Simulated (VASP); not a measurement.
```
CELL_PARAMETERS angstrom
      0.00000     1.87599     1.87599
      1.87599     0.00000     1.87599
      1.87599     1.87599     0.00000
ATOMIC_POSITIONS crystal
  Rh 0.00000 0.00000 0.00000
```

The numbers are results of LDA (Ceperley-Alder, Perdew-Zunger), VASP's LDA PAW potentials (set 64) (plane waves; VASP), not measurements. Settings: 480 eV cut-off, 20×20×20 Γ-centred mesh, first-order Methfessel-Paxton smearing of 0.10 eV, potentials Rh_pv.

Stress in GPa, positive for a compressed cell; the cube axes lie along x, y and z, and the ions stay on their sites.

```json
[
 {"strain": "none", "σxx": "1.33", "σyy": "1.33", "σzz": "1.33"},
 {"strain": "εzz = +0.5 %", "σxx": "0.19", "σyy": "0.19", "σzz": "-1.16"},
 {"strain": "εzz = -0.5 %", "σxx": "2.52", "σyy": "2.52", "σzz": "3.89"},
 {"strain": "εzz = +1.0 %", "σxx": "-0.89", "σyy": "-0.89", "σzz": "-3.59"},
 {"strain": "εzz = -1.0 %", "σxx": "3.75", "σyy": "3.75", "σzz": "6.54"},
 {"strain": "εzz = +1.5 %", "σxx": "-1.93", "σyy": "-1.93", "σzz": "-5.95"},
 {"strain": "εzz = -1.5 %", "σxx": "5.03", "σyy": "5.03", "σzz": "9.28"},
 {"strain": "εzz = +2.0 %", "σxx": "-2.92", "σyy": "-2.92", "σzz": "-8.24"},
 {"strain": "εzz = -2.0 %", "σxx": "6.34", "σyy": "6.34", "σzz": "12.12"}
]
```

Task: Fit C11 and C12 to these rows, and predict the stress for εzz = +3.0 %.

Result: Least squares on Δσ_i = −C11 ε_i − C12 (ε_j + ε_k) over all components shown gives C11 = 508 GPa and C12 = 232 GPa, and so σxx, σyy, σzz = -5.62, -5.62, -13.91 GPa. The run gave -4.80, -4.80, -12.60 GPa; the difference holds the non-linear terms and numerical noise.

Left out are shears, moved atoms, failed runs and, from the fit, strains over 2.5 %.

The compound is Rh in the fcc structure.
